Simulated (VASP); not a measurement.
OSZICAR of a VASP run for the elastic constants of TmN (space group Fm-3m) by finite differences (IBRION = 6), whose steps displace the atoms or strain the cell slightly:

### OSZICAR
```
...
   6 F= -.17434224E+02 E0= -.17434135E+02  d E =-.177917E-03
       N       E                     dE             d eps       ncg     rms          rms(c)
DAV:   1    -0.175265396925E+02   -0.92315E-01   -0.20441E+00  2414   0.151E+01    0.346E+00
DAV:   2    -0.174612372899E+02    0.65302E-01   -0.14813E-01  2043   0.344E+00    0.158E+00
DAV:   3    -0.174388682223E+02    0.22369E-01   -0.27448E-02  2668   0.231E+00    0.763E-01
DAV:   4    -0.174341807868E+02    0.46874E-02   -0.98919E-03  2647   0.115E+00    0.251E-01
DAV:   5    -0.174342027264E+02   -0.21940E-04   -0.46442E-04  1953   0.217E-01    0.477E-02
DAV:   6    -0.174342031235E+02   -0.39712E-06   -0.26341E-05  2669   0.660E-02    0.154E-02
DAV:   7    -0.174342024125E+02    0.71105E-06   -0.60915E-07  2118   0.881E-03    0.609E-03
DAV:   8    -0.174342020303E+02    0.38213E-06   -0.30758E-07  2026   0.702E-03    0.163E-03
DAV:   9    -0.174342020774E+02   -0.47050E-07   -0.34058E-08  1062   0.271E-03
   7 F= -.17434202E+02 E0= -.17434089E+02  d E =-.226323E-03
       N       E                     dE             d eps       ncg     rms          rms(c)
DAV:   1    -0.174641152145E+02   -0.29913E-01   -0.87566E-01  6449   0.965E+00    0.178E+00
DAV:   2    -0.174468724121E+02    0.17243E-01   -0.42762E-02  5794   0.205E+00    0.875E-01
DAV:   3    -0.174400389834E+02    0.68334E-02   -0.74864E-03  7308   0.121E+00    0.360E-01
DAV:   4    -0.174390819425E+02    0.95704E-03   -0.23254E-03  7299   0.538E-01    0.125E-01
DAV:   5    -0.174390802717E+02    0.16708E-05   -0.93759E-05  5335   0.104E-01    0.208E-02
DAV:   6    -0.174390793546E+02    0.91709E-06   -0.50967E-06  7203   0.254E-02    0.644E-03
DAV:   7    -0.174390795571E+02   -0.20243E-06   -0.33919E-07  5532   0.727E-03    0.543E-04
DAV:   8    -0.174390795510E+02    0.60934E-08   -0.32971E-08  3098   0.193E-03
   8 F= -.17439080E+02 E0= -.17438963E+02  d E =-.232878E-03
       N       E                     dE             d eps       ncg     rms          rms(c)
DAV:   1    -0.174477892611E+02   -0.87097E-02   -0.54610E-01  5433   0.655E+00    0.666E-01
DAV:   2    -0.174425255105E+02    0.52638E-02   -0.12460E-02  6936   0.132E+00    0.392E-01
DAV:   3    -0.174390598363E+02    0.34657E-02   -0.25562E-03  7568   0.679E-01    0.779E-02
DAV:   4    -0.174390800648E+02   -0.20229E-04   -0.23695E-04  5488   0.149E-01    0.386E-02
DAV:   5    -0.174390796022E+02    0.46267E-06   -0.44092E-06  7321   0.284E-02    0.709E-03
DAV:   6    -0.174390795572E+02    0.44918E-07   -0.30016E-07  4555   0.640E-03
   9 F= -.17439080E+02 E0= -.17438963E+02  d E =-.232912E-03
       N       E                     dE             d eps       ncg     rms          rms(c)
DAV:   1    -0.174357489890E+02    0.33306E-02   -0.52995E-01  5509   0.640E+00    0.459E-01
DAV:   2    -0.174364205627E+02   -0.67157E-03   -0.11528E-02  6831   0.129E+00    0.273E-01
DAV:   3    -0.174385676201E+02   -0.21471E-02   -0.13207E-03  7537   0.475E-01    0.485E-02
DAV:   4    -0.174388867202E+02   -0.31910E-03   -0.12361E-04  5599   0.112E-01    0.259E-02
DAV:   5    -0.174390110805E+02   -0.12436E-03   -0.42446E-06  7483   0.245E-02    0.714E-03
DAV:   6    -0.174390690430E+02   -0.57962E-04   -0.33199E-07  5575   0.703E-03    0.752E-04
DAV:   7    -0.174390758196E+02   -0.67767E-05   -0.47483E-08  2948   0.265E-03    0.225E-04
DAV:   8    -0.174390783283E+02   -0.25086E-05   -0.98493E-09  2777   0.154E-03    0.809E-05
DAV:   9    -0.174390791403E+02   -0.81200E-06   -0.38546E-09  2678   0.862E-04    0.591E-05
DAV:  10    -0.174390794926E+02   -0.35231E-06   -0.16889E-09  2648   0.594E-04    0.149E-05
DAV:  11    -0.174390795177E+02   -0.25089E-07   -0.85347E-10  2555   0.368E-04
  10 F= -.17439080E+02 E0= -.17438963E+02  d E =-.232872E-03
       N       E                     dE             d eps       ncg     rms          rms(c)
DAV:   1    -0.174476603282E+02   -0.85808E-02   -0.55368E-01  5483   0.668E+00    0.667E-01
DAV:   2    -0.174425222730E+02    0.51381E-02   -0.13581E-02  6711   0.140E+00    0.392E-01
DAV:   3    -0.174390604787E+02    0.34618E-02   -0.26931E-03  7472   0.686E-01    0.824E-02
DAV:   4    -0.174390807034E+02   -0.20225E-04   -0.25937E-04  5506   0.156E-01    0.441E-02
DAV:   5    -0.174390796284E+02    0.10749E-05   -0.63531E-06  6963   0.321E-02    0.153E-02
DAV:   6    -0.174390795409E+02    0.87505E-07   -0.36817E-07  6510   0.877E-03
  11 F= -.17439080E+02 E0= -.17438963E+02  d E =-.233122E-03
       N       E                     dE             d eps       ncg     rms          rms(c)
DAV:   1    -0.174435013136E+02   -0.44217E-02   -0.49812E-01  5609   0.620E+00    0.458E-01
DAV:   2    -0.174412879785E+02    0.22133E-02   -0.11761E-02  6523   0.127E+00    0.273E-01
DAV:   3    -0.174391116979E+02    0.21763E-02   -0.14942E-03  7549   0.508E-01    0.493E-02
DAV:   4    -0.174390951405E+02    0.16557E-04   -0.14181E-04  5561   0.119E-01    0.262E-02
DAV:   5    -0.174390815625E+02    0.13578E-04   -0.41041E-06  7675   0.260E-02    0.188E-03
DAV:   6    -0.174390798635E+02    0.16991E-05   -0.21733E-07  4505   0.494E-03    0.680E-04
DAV:   7    -0.174390795947E+02    0.26872E-06   -0.18228E-08  2936   0.199E-03    0.229E-04
DAV:   8    -0.174390795431E+02    0.51655E-07   -0.55599E-09  2768   0.108E-03
  12 F= -.17439080E+02 E0= -.17438963E+02  d E =-.232874E-03
       N       E                     dE             d eps       ncg     rms          rms(c)
DAV:   1    -0.174476276734E+02   -0.85481E-02   -0.57256E-01  5384   0.679E+00    0.668E-01
DAV:   2    -0.174425249754E+02    0.51027E-02   -0.13949E-02  6746   0.142E+00    0.393E-01
DAV:   3    -0.174390592810E+02    0.34657E-02   -0.26162E-03  7443   0.681E-01    0.789E-02
DAV:   4    -0.174390800331E+02   -0.20752E-04   -0.24660E-04  5484   0.151E-01    0.423E-02
DAV:   5    -0.174390795831E+02    0.44995E-06   -0.41225E-06  7461   0.272E-02    0.757E-03
DAV:   6    -0.174390795297E+02    0.53443E-07   -0.18173E-07  4391   0.588E-03
  13 F= -.17439080E+02 E0= -.17438963E+02  d E =-.233011E-03
       N       E                     dE             d eps       ncg     rms          rms(c)
DAV:   1    -0.174396838399E+02   -0.60426E-03   -0.61995E-01  2192   0.103E+01    0.398E-01
DAV:   2    -0.174411493327E+02   -0.14655E-02   -0.22040E-02  2089   0.148E+00    0.240E-01
DAV:   3    -0.174414800301E+02   -0.33070E-03   -0.11511E-03  2848   0.512E-01    0.219E-02
DAV:   4    -0.174415334527E+02   -0.53423E-04   -0.10152E-04  2051   0.116E-01    0.133E-02
DAV:   5    -0.174415581878E+02   -0.24735E-04   -0.12689E-05  2701   0.612E-02    0.206E-03
DAV:   6    -0.174415634778E+02   -0.52899E-05   -0.79403E-07  1943   0.957E-03    0.109E-03
DAV:   7    -0.174415673266E+02   -0.38488E-05   -0.21975E-08  1158   0.205E-03    0.199E-04
DAV:   8    -0.174415677860E+02   -0.45942E-06   -0.68088E-09  1053   0.161E-03    0.792E-05
DAV:   9    -0.174415679798E+02   -0.19376E-06   -0.21555E-09  1032   0.689E-04    0.419E-05
DAV:  10    -0.174415681296E+02   -0.14982E-06   -0.67246E-10  1017   0.482E-04    0.897E-06
DAV:  11    -0.174415681767E+02   -0.47141E-07   -0.29105E-10   981   0.276E-04
  14 F= -.17441568E+02 E0= -.17441462E+02  d E =-.212054E-03
       N       E                     dE             d eps       ncg     rms          rms(c)
DAV:   1    -0.174382566638E+02    0.33115E-02   -0.11207E+00  1889   0.153E+01    0.509E-01
DAV:   2    -0.174416011532E+02   -0.33445E-02   -0.35062E-02  2083   0.178E+00    0.302E-01
DAV:   3    -0.174415750052E+02    0.26148E-04   -0.11577E-03  2489   0.544E-01    0.394E-02
DAV:   4    -0.174415734580E+02    0.15473E-05   -0.62696E-05  2073   0.105E-01    0.225E-02
DAV:   5    -0.174415681131E+02    0.53449E-05   -0.15150E-05  2472   0.718E-02    0.398E-03
DAV:   6    -0.174415681763E+02   -0.63202E-07   -0.16571E-06  2059   0.148E-02    0.107E-03
DAV:   7    -0.174415681802E+02   -0.38784E-08   -0.46060E-08  1104   0.273E-03
  15 F= -.17441568E+02 E0= -.17441462E+02  d E =-.212078E-03
       N       E                     dE             d eps       ncg     rms          rms(c)
DAV:   1    -0.174386218390E+02    0.29463E-02   -0.12113E+00  1768   0.126E+01    0.122E-01
DAV:   2    -0.174416036583E+02   -0.29818E-02   -0.31891E-02  2055   0.208E+00    0.536E-02
DAV:   3    -0.174415809476E+02    0.22711E-04   -0.65535E-04  2516   0.331E-01    0.264E-02
DAV:   4    -0.174415676508E+02    0.13297E-04   -0.80785E-05  2023   0.909E-02    0.815E-03
DAV:   5    -0.174415680289E+02   -0.37807E-06   -0.11312E-05  1971   0.337E-02    0.610E-03
DAV:   6    -0.174415677971E+02    0.23179E-06   -0.88950E-07  2123   0.123E-02    0.660E-04
DAV:   7    -0.174415678118E+02   -0.14691E-07   -0.16248E-07  1640   0.375E-03
  16 F= -.17441568E+02 E0= -.17441462E+02  d E =-.212024E-03
       N       E                     dE             d eps       ncg     rms          rms(c)
DAV:   1    -0.174406468497E+02    0.92095E-03   -0.28141E+00  1653   0.124E+01    0.518E-01
DAV:   2    -0.174421813872E+02   -0.15345E-02   -0.30581E-02  2616   0.190E+00    0.337E-01
DAV:   3    -0.174415744767E+02    0.60691E-03   -0.20254E-03  2092   0.428E-01    0.911E-02
DAV:   4    -0.174415745918E+02   -0.11510E-06   -0.33216E-04  2097   0.173E-01    0.336E-02
DAV:   5    -0.174415696214E+02    0.49704E-05   -0.17760E-05  2002   0.559E-02    0.194E-02
DAV:   6    -0.174415677485E+02    0.18729E-05   -0.61898E-06  2178   0.314E-02    0.215E-03
DAV:   7    -0.174415678032E+02   -0.54689E-07   -0.13628E-06  1968   0.110E-02    0.136E-03
DAV:   8    -0.174415678123E+02   -0.90566E-08   -0.27034E-08  1050   0.252E-03
  17 F= -.17441568E+02 E0= -.17441462E+02  d E =-.211923E-03
```

Q: Which electronic solver shows in the log?

A: It is blocked Davidson (ALGO = Normal, or the opening steps of other solvers). The INCAR had ALGO = Normal.

Q: Can the final energy be trusted as converged?

A: Yes, electronically: the calculation finished and met its thresholds. But the last energy in the log is that of the cell with one atom slightly displaced, not of the relaxed crystal. It stopped with EDIFF = 1E-7, NELM = 100 (PBEsol GGA, plane waves, VASP's PBE PAW potentials (set 64)). The 4f electrons are frozen in the core of the lanthanide potential, so 4f levels, which can set the real gap, and their magnetism are missing.

The structure comes from a measured TmN entry (Fm-3m) of the Crystallography Open Database, whose conditions weren't checked. It was relaxed first.
